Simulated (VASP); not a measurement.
# SnAs with r2SCAN + rVV10: from relaxation to properties, part 6 of 7

What structure and properties does r2SCAN + rVV10 give SnAs, and how near are they to the measured ones? Left out of this account: 1 further run (core levels: core levels are not valid at this level). The start is a cell from a database of measured crystal structures.

VASP 6.6.1, plane waves and PAW; the level of theory is named at each step.

Still holding for the runs below: This run has no spin polarisation. Its electron count is odd, so without a moment it is a metal by construction. The k-mesh is coarse for a metal.

So far. Step 7 (Density of states (r2SCAN + rVV10)): The finer mesh and the other smearing move the Fermi level by +0.33 eV from the 6×6×6 run, one measure of the sampling error in the zero of the bands above. Of the states within 0.3 eV of the Fermi level, the largest shares in the PAW spheres are As p 22 %, Sn p 16 % and Sn s 14 %. The rest lies in smaller channels or between the spheres. The relaxed cell has a = 5.721 Å (conventional setting).

The database entry behind the starting cell differs from later determinations by our own check (an axis about 0.7 % short against later determinations), so it need not match the best structure at ambient conditions.

### 9. Band structure (r2SCAN + rVV10 + SOC)

This step: r2SCAN with rVV10, spin-orbit coupling; plane waves and PAW (Sn_d, As) (VASP 6.6.1).

The mesh alone shows little of the dispersion and can miss band extrema, so KPOINTS_OPT adds a path through the symmetry points after the self-consistent cycle. Spin-orbit coupling needs spinors and the noncollinear program, where each band holds one electron.

Contents of INCAR:

```
SYSTEM = SnAs
PREC = Accurate
ENCUT = 400
EDIFF = 1E-06
NELM = 100
ISMEAR = 0
SIGMA = 0.05
LREAL = .FALSE.
ALGO = Normal
METAGGA = R2SCAN
LUSE_VDW = .TRUE.
IVDW_NL = 2
BPARAM = 11.95
CPARAM = 0.0093
LASPH = .TRUE.
LNONCOLLINEAR = .TRUE.
MAGMOM = 0 0 0 0 0 0
NBANDS = 30
GGA_COMPAT = .FALSE.
LSORBIT = .TRUE.
LORBIT = 11
LWAVE = .FALSE.
LCHARG = .FALSE.
KPAR = 2
```

Contents of POSCAR:

```
SnAs
1.0
    0.0000000000      2.8606905512      2.8606905512
    2.8606905512      0.0000000000      2.8606905512
    2.8606905512      2.8606905512      0.0000000000
Sn As
1 1
Direct
    0.0000000000      0.0000000000      0.0000000000
    0.5000000000      0.5000000000      0.5000000000
```

Contents of KPOINTS:

```
Automatic mesh
0
Gamma
5 5 5
0 0 0
```

Contents of KPOINTS_OPT:

```
Line mode
16
Line-mode
Reciprocal
  0.00000000   0.00000000   0.00000000 GAMMA
  0.50000000   0.00000000   0.50000000 X

  0.50000000   0.00000000   0.50000000 X
  0.50000000   0.25000000   0.75000000 W

  0.50000000   0.25000000   0.75000000 W
  0.37500000   0.37500000   0.75000000 K

  0.37500000   0.37500000   0.75000000 K
  0.00000000   0.00000000   0.00000000 GAMMA

  0.00000000   0.00000000   0.00000000 GAMMA
  0.50000000   0.50000000   0.50000000 L

  0.50000000   0.50000000   0.50000000 L
  0.62500000   0.25000000   0.62500000 U

  0.62500000   0.25000000   0.62500000 U
  0.50000000   0.25000000   0.75000000 W

  0.50000000   0.25000000   0.75000000 W
  0.50000000   0.50000000   0.50000000 L

  0.50000000   0.50000000   0.50000000 L
  0.37500000   0.37500000   0.75000000 K

  0.62500000   0.25000000   0.62500000 U
  0.50000000   0.00000000   0.50000000 X
```

Potentials, in the order of the species: Sn_d and As (PBE family, release 64).

The run is started by

```console
mpirun -np 2 vasp_ncl
```

Output:

```text
[... set-up lines as in an earlier step ...]
 entering main loop
       N       E                     dE             d eps       ncg     rms          rms(c)
Total rVV10 correction in eV:      0.4321807    21.5668747
Total rVV10 correction in eV:      0.4321807    21.5668747
DAV:   1     0.124183505983E+03    0.12418E+03   -0.78173E+03   624   0.145E+03
DAV:   2    -0.216596109463E+02   -0.14584E+03   -0.14079E+03   612   0.417E+02
DAV:   3    -0.412198025128E+02   -0.19560E+02   -0.19177E+02   690   0.133E+02
DAV:   4    -0.420223165581E+02   -0.80251E+00   -0.80001E+00   726   0.286E+01
DAV:   5    -0.420491864158E+02   -0.26870E-01   -0.26868E-01   842   0.516E+00    0.366E+00
Total rVV10 correction in eV:      0.4334720    21.5668756
Total rVV10 correction in eV:      0.4334720    21.5668756
DAV:   6    -0.391226831436E+02    0.29265E+01   -0.80715E-01   738   0.151E+01    0.217E+00
Total rVV10 correction in eV:      0.4367516    21.5668756
Total rVV10 correction in eV:      0.4367516    21.5668756
DAV:   7    -0.391206999999E+02    0.19831E-02   -0.80531E-02   662   0.180E+00    0.109E+00
Total rVV10 correction in eV:      0.4379765    21.5668756
Total rVV10 correction in eV:      0.4379765    21.5668756
DAV:   8    -0.391236503131E+02   -0.29503E-02   -0.56486E-03   714   0.754E-01    0.516E-01
Total rVV10 correction in eV:      0.4384567    21.5668756
Total rVV10 correction in eV:      0.4384567    21.5668756
DAV:   9    -0.391241416248E+02   -0.49131E-03   -0.41532E-04   744   0.228E-01    0.156E-01
Total rVV10 correction in eV:      0.4387027    21.5668756
Total rVV10 correction in eV:      0.4387027    21.5668756
DAV:  10    -0.391242542161E+02   -0.11259E-03   -0.18493E-04   682   0.106E-01    0.451E-02
Total rVV10 correction in eV:      0.4387075    21.5668756
Total rVV10 correction in eV:      0.4387075    21.5668756
DAV:  11    -0.391242573134E+02   -0.30974E-05   -0.40918E-05   748   0.877E-02    0.152E-02
Total rVV10 correction in eV:      0.4387550    21.5668756
Total rVV10 correction in eV:      0.4387550    21.5668756
DAV:  12    -0.391242592808E+02   -0.19674E-05   -0.38960E-06   680   0.183E-02    0.334E-03
Total rVV10 correction in eV:      0.4387661    21.5668756
Total rVV10 correction in eV:      0.4387661    21.5668756
DAV:  13    -0.391242597418E+02   -0.46091E-06   -0.37762E-07   420   0.993E-03
Total rVV10 correction in eV:      0.4387720    21.5668756
Total rVV10 correction in eV:      0.4387720    21.5668756
Total rVV10 correction in eV:      0.4387704    21.5668756
Total rVV10 correction in eV:      0.4387704    21.5668756
   1 F= -.39124260E+02 E0= -.39122433E+02  d E =-.365422E-02  mag=    -0.0000    -0.0000     0.0000
 Start KPOINTS_OPT (optional k-point list driver)
k-point batch [1-10\160]
       N       E                     dE             ncg
DAV:   1     0.418465154242E+03   -0.53741E+03      650
DAV:   2    -0.111223274222E+04   -0.15307E+04      612
DAV:   3    -0.132703531929E+04   -0.21480E+03      706
DAV:   4    -0.133499050796E+04   -0.79552E+01      760
DAV:   5    -0.133524537453E+04   -0.25487E+00      890
DAV:   6    -0.133524849900E+04   -0.31245E-02      802
DAV:   7    -0.133524859550E+04   -0.96507E-04      908
DAV:   8    -0.133524859716E+04   -0.16537E-05      730
DAV:   9    -0.133524859721E+04   -0.51939E-07      526
[...]
k-point batch [151-160\160]
       N       E                     dE             ncg
DAV:   1     0.166711212240E+03   -0.55905E+04      632
DAV:   2    -0.128230050135E+04   -0.14490E+04      600
DAV:   3    -0.145905987796E+04   -0.17676E+03      800
DAV:   4    -0.146475014031E+04   -0.56903E+01      722
DAV:   5    -0.146493819497E+04   -0.18805E+00      910
DAV:   6    -0.146493968418E+04   -0.14892E-02      732
DAV:   7    -0.146493975334E+04   -0.69155E-04      904
DAV:   8    -0.146493975406E+04   -0.72763E-06      638
```

Wall time 17 min (2 MPI ranks of AMD EPYC 7R43, shared host); peak memory 0.71 GiB.

Parts of OUTCAR (step 9):

```text
   k-points           NKPTS =     10   k-points in BZ     NKDIM =     10   number of bands    NBANDS=     30

   NELECT =      19.0000    total number of electrons

 E-fermi :   6.6534

 k-point     1 :       0.0000    0.0000    0.0000
  band No.  band energies     occupation
    ...
     16       5.4082      1.00000
     17       5.8374      1.00000
     18       5.8374      1.00000
     19       5.8374      1.00000
     20       5.8374      1.00000
     21      12.2851      0.00000
     22      12.2851      0.00000
     23      13.0315      0.00000
     24      13.0315      0.00000
     25      13.0315      0.00000
    ...

  Total       -0.0097338     -0.0097338     -0.0097338      0.0000000     -0.0000000     -0.0000000
  in kB       -0.3330828     -0.3330828     -0.3330828      0.0000000     -0.0000000     -0.0000000
  external PRESSURE =      -0.3330828 kB  Pullay stress =       0.0000000 kB

 POSITION                                       TOTAL-FORCE (eV/Angst)
 -----------------------------------------------------------------------------------
      0.00000      0.00000      0.00000         0.000000      0.000000      0.000000
      2.86069      2.86069      2.86069         0.000000      0.000000      0.000000
 -----------------------------------------------------------------------------------
    total drift:                               -0.000000      0.000000      0.000000

  FREE ENERGIE OF THE ION-ELECTRON SYSTEM (eV)
  ---------------------------------------------------
  free  energy   TOTEN  =       -39.1242597418 eV

  energy  without entropy=      -39.1206055182  energy(sigma->0) =      -39.12243263

 Spin-Orbit-Coupling matrix elements
 Ion:    1  E_soc:     -0.0895123
 Ion:    2  E_soc:     -0.0254983

 magnetization (x)
# of ion       s       p       d       tot
------------------------------------------
    1        0.000   0.000   0.000   0.000
    2        0.000   0.000  -0.000   0.000
--------------------------------------------------
tot          0.000   0.000  -0.000   0.000

 magnetization (y)
# of ion       s       p       d       tot
------------------------------------------
    1        0.000   0.000   0.000   0.000
    2        0.000   0.000   0.000   0.000
--------------------------------------------------
tot          0.000   0.000   0.000   0.000

 magnetization (z)
# of ion       s       p       d       tot
------------------------------------------
    1        0.000   0.000  -0.000  -0.000
    2        0.000  -0.000   0.000  -0.000
--------------------------------------------------
tot          0.000  -0.000  -0.000  -0.000

[... 6 parts as in an earlier step ...]

[... 10 further parts left out ...]
```

Numbers from this step:

| Property | Result |
| --- | --- |
| SCF cycles | 13 |
| bands | 30 |
| irreducible k-points | 10 |
| free energy (TOTEN) | -39.12 eV |
| energy at zero smearing | -39.12 eV |
| Fermi energy | 6.653 eV |
| pressure | -0.03331 GPa |

On-site spin-orbit energy by atom:

```
atom  on-site spin-orbit energy (eV)
 Sn1                         -0.0895
 As2                         -0.0255
```

Electronic bands along the path, in eV, zero at the Fermi level; # counts the bands kept:

```
          point     #3     #4     #5     #6     #7     #8    #9   #10
              Γ  -1.25  -1.25  -0.82  -0.82  -0.82  -0.82  5.63  5.63
0.47 of the way  -2.30  -2.30  -2.03  -2.03  -0.28  -0.28  4.27  4.27
              X  -5.31  -5.31  -3.36  -3.36  -3.10  -3.10  3.36  3.36
0.47 of the way  -5.56  -5.56  -3.73  -3.73  -1.55  -1.55  4.26  4.26
              W  -4.80  -4.80  -4.75  -4.75   1.24   1.24  2.67  2.67
0.47 of the way  -5.12  -5.12  -3.89  -3.89   0.06   0.06  3.82  3.82
              K  -5.26  -5.26  -2.57  -2.57  -1.50  -1.50  5.18  5.18
0.47 of the way  -3.01  -3.01  -0.25  -0.25   1.72   1.72  2.29  2.29
              Γ  -1.25  -1.25  -0.82  -0.82  -0.82  -0.82  5.63  5.63
0.53 of the way  -0.93  -0.93  -0.67  -0.67   1.24   1.24  3.06  3.06
              L  -0.54  -0.54  -0.36  -0.36   1.32   1.32  1.73  1.73
0.53 of the way  -3.34  -3.34  -1.63  -1.63  -0.24  -0.24  3.52  3.52
              U  -5.26  -5.26  -2.57  -2.57  -1.50  -1.50  5.18  5.18
0.47 of the way  -5.15  -5.15  -3.71  -3.71  -0.18  -0.18  4.05  4.05
              W  -4.80  -4.80  -4.75  -4.75   1.24   1.24  2.67  2.67
0.53 of the way  -3.05  -3.05  -2.47  -2.47   1.00   1.00  2.03  2.03
              L  -0.54  -0.54  -0.36  -0.36   1.32   1.32  1.73  1.73
0.47 of the way  -2.92  -2.92  -1.45  -1.45  -0.01  -0.01  3.21  3.21
              K  -5.26  -5.26  -2.57  -2.57  -1.50  -1.50  5.18  5.18
      jump to U  -5.26  -5.26  -2.57  -2.57  -1.50  -1.50  5.18  5.18
0.47 of the way  -5.64  -5.64  -3.06  -3.06  -2.46  -2.46  3.98  3.98
              X  -5.31  -5.31  -3.36  -3.36  -3.10  -3.10  3.36  3.36
```

Of the projections kept (Sn, As), the largest for each band there; the rest of the weight can lie on other orbitals:

```
point       #3       #4       #5       #6       #7       #8       #9      #10
    Γ  As 0.68  As 0.68  As 0.69  As 0.69  As 0.69  As 0.69  Sn 0.77  Sn 0.77
    X  Sn 0.84  Sn 0.84  As 0.55  As 0.55  As 0.56  As 0.56  Sn 0.67  Sn 0.67
    W  Sn 0.51  Sn 0.51  As 0.51  As 0.51  As 0.67  As 0.67  Sn 0.83  Sn 0.83
    K  Sn 0.51  Sn 0.51  As 0.58  As 0.58  Sn 0.61  Sn 0.61  As 0.66  As 0.66
    Γ  As 0.68  As 0.68  As 0.69  As 0.69  As 0.69  As 0.69  Sn 0.77  Sn 0.77
    L  As 0.87  As 0.87  As 0.86  As 0.86  Sn 0.73  Sn 0.73  Sn 0.79  Sn 0.79
```

There is no gap at this level.

Of the bands kept, 2 cross the Fermi level on this path (spinor bands, one electron each).

### 10. A single point (r2SCAN + rVV10), changed input

This step: r2SCAN with rVV10; plane waves and PAW (Sn_d, As) (VASP 6.6.1).

A single point gives energy, forces and stress at these settings. Some settings are moved from the usual, to see what they do.

Contents of INCAR:

```
SYSTEM = SnAs
PREC = High
ENCUT = 400
EDIFF = 1E-06
NELM = 100
ISMEAR = 0
SIGMA = 0.05
LREAL = .FALSE.
ALGO = Normal
METAGGA = R2SCAN
LUSE_VDW = .TRUE.
IVDW_NL = 2
BPARAM = 11.95
CPARAM = 0.0093
LASPH = .TRUE.
NBANDS = 15
LORBIT = 11
LWAVE = .FALSE.
LCHARG = .FALSE.
KPAR = 2
ISIF = 2
```

POSCAR is that of step 9.

Contents of KPOINTS:

```
Automatic mesh
0
Gamma
6 6 6
0 0 0
```

The run is started by

```console
mpirun -np 2 vasp_std
```

Output:

```text
[... set-up lines as in an earlier step ...]
 entering main loop
       N       E                     dE             d eps       ncg     rms          rms(c)
Total rVV10 correction in eV:      0.4321804    21.5668747
Total rVV10 correction in eV:      0.4321804    21.5668747
DAV:   1     0.745230838247E+02    0.74523E+02   -0.82619E+03   494   0.137E+03
DAV:   2    -0.334611963200E+02   -0.10798E+03   -0.10546E+03   515   0.334E+02
DAV:   3    -0.417909771171E+02   -0.83298E+01   -0.82950E+01   620   0.844E+01
DAV:   4    -0.419811502723E+02   -0.19017E+00   -0.19015E+00   551   0.140E+01
DAV:   5    -0.419873461305E+02   -0.61959E-02   -0.61958E-02   683   0.224E+00    0.359E+00
Total rVV10 correction in eV:      0.4335218    21.5668841
Total rVV10 correction in eV:      0.4335218    21.5668841
DAV:   6    -0.390659423054E+02    0.29214E+01   -0.81191E-01   613   0.150E+01    0.209E+00
Total rVV10 correction in eV:      0.4369106    21.5668842
Total rVV10 correction in eV:      0.4369106    21.5668842
DAV:   7    -0.390641575329E+02    0.17848E-02   -0.78456E-02   515   0.178E+00    0.932E-01
Total rVV10 correction in eV:      0.4382662    21.5668842
Total rVV10 correction in eV:      0.4382662    21.5668842
DAV:   8    -0.390669844720E+02   -0.28269E-02   -0.52613E-03   585   0.737E-01    0.277E-01
Total rVV10 correction in eV:      0.4388293    21.5668841
Total rVV10 correction in eV:      0.4388293    21.5668841
DAV:   9    -0.390673663794E+02   -0.38191E-03   -0.61419E-04   543   0.214E-01    0.533E-02
Total rVV10 correction in eV:      0.4388457    21.5668841
Total rVV10 correction in eV:      0.4388457    21.5668841
DAV:  10    -0.390673754496E+02   -0.90702E-05   -0.10520E-04   634   0.123E-01    0.272E-02
Total rVV10 correction in eV:      0.4389040    21.5668841
Total rVV10 correction in eV:      0.4389040    21.5668841
DAV:  11    -0.390673795660E+02   -0.41164E-05   -0.99319E-06   613   0.373E-02    0.459E-03
Total rVV10 correction in eV:      0.4389240    21.5668841
Total rVV10 correction in eV:      0.4389240    21.5668841
DAV:  12    -0.390673802583E+02   -0.69234E-06   -0.18945E-06   394   0.232E-02
Total rVV10 correction in eV:      0.4389277    21.5668841
Total rVV10 correction in eV:      0.4389277    21.5668841
Total rVV10 correction in eV:      0.4389296    21.5668841
Total rVV10 correction in eV:      0.4389296    21.5668841
   1 F= -.39067380E+02 E0= -.39066778E+02  d E =-.120454E-02
```

Wall time 49 s (2 MPI ranks); peak memory 0.3 GiB.

From OUTCAR (step 10):

```text
   NELECT =      19.0000    total number of electrons

 E-fermi :   6.6997

 k-point     1 :       0.0000    0.0000    0.0000
  band No.  band energies     occupation
    ...
      6      -6.8405      2.00000
      7       4.5358      2.00000
      8       5.6961      2.00000
      9       5.6962      2.00000
     10       5.6962      2.00000
     11      12.7918      0.00000
     12      12.7920      0.00000
     13      12.7920      0.00000
     14      13.3561      0.00000
     15      13.3561      0.00000

  Total        0.0160693      0.0160693      0.0160693      0.0000000      0.0000000     -0.0000000
  in kB        0.5498754      0.5498754      0.5498754      0.0000000      0.0000000     -0.0000000
  external PRESSURE =       0.5498754 kB  Pullay stress =       0.0000000 kB

 POSITION                                       TOTAL-FORCE (eV/Angst)
 -----------------------------------------------------------------------------------
      0.00000      0.00000      0.00000         0.000000      0.000000     -0.000000
      2.86069      2.86069      2.86069         0.000000      0.000000      0.000000
 -----------------------------------------------------------------------------------
    total drift:                                0.000000     -0.000000     -0.000000

  FREE ENERGIE OF THE ION-ELECTRON SYSTEM (eV)
  ---------------------------------------------------
  free  energy   TOTEN  =       -39.0673802583 eV

  energy  without entropy=      -39.0661757191  energy(sigma->0) =      -39.06677799

[... 7 parts as in an earlier step ...]

[... 10 further parts left out ...]
```

PREC = High changes the FFT grids.

Numbers from this step:

* SCF cycles: 12
* bands: 15
* irreducible k-points: 16
* free energy (TOTEN): -39.07 eV
* energy at zero smearing: -39.07 eV
* Fermi energy: 6.700 eV
* pressure: 0.05499 GPa

Against the sound run “Single point with fields (r2SCAN + rVV10)”, the energy at zero smearing moves by +0.3 meV an atom, the pressure by +0.01 GPa and the Fermi level by -0.00 eV.

(Continued in part 7 of 7.)

[Lines on the potential files, build, host, timing and source positions are cut from VASP's logs without a mark.]

[Logs are printed without paths, hosts, clocks, repeated set-up lines and the standing remarks that a program may print on its own settings, such as how far it seeks lower states.]

[Hosts, paths, dates, database ids (printed as entryN), source tags and the programs' standing remarks are cut or masked in the printed files.]

[A measured line is paired with the nearest computed mode of its activity, which favours agreement.]

[In band tables of VASP the shares of atoms and orbitals are scaled to a sum of 1 inside the atoms' spheres.]
